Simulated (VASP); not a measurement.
MgTe (space group P6_3/mmc): the band gap from VASP (plane waves, PAW) at several levels of theory. Gaps are without spin-orbit coupling. Each level names its cell: its own relaxed one, PBE's, or the starting one. A gap is the smallest over the k-mesh and a band path; hybrids may have named points in place of the path, and GW has the mesh alone.

| level | band gap (eV) |
|---|---|
| PBEsol (own cell) | 0.82 |
| HSE06 (PBE cell) | 1.46 |

The cell of the PBEsol (own cell) run:

```
CELL_PARAMETERS angstrom
      4.18184     0.00000     0.00000
     -2.09092     3.62158     0.00000
      0.00000     0.00000     6.80895
ATOMIC_POSITIONS crystal
  Mg 0.00000 0.00000 0.50000
  Mg 0.00000 0.00000 0.00000
  Te 0.33333 0.66667 0.25000
  Te 0.66667 0.33333 0.75000
```

Only levels that ran to the end are used. Left out are those held back, those with too coarse a band path, GW runs whose mesh misses a band edge, hybrids' fits of cells that aren't cubic and levels without matching references; a question may draw on a part of the rest.

The structure comes from a computed database's MgTe entry (P6_3/mmc); how it stands against other phases isn't given here.
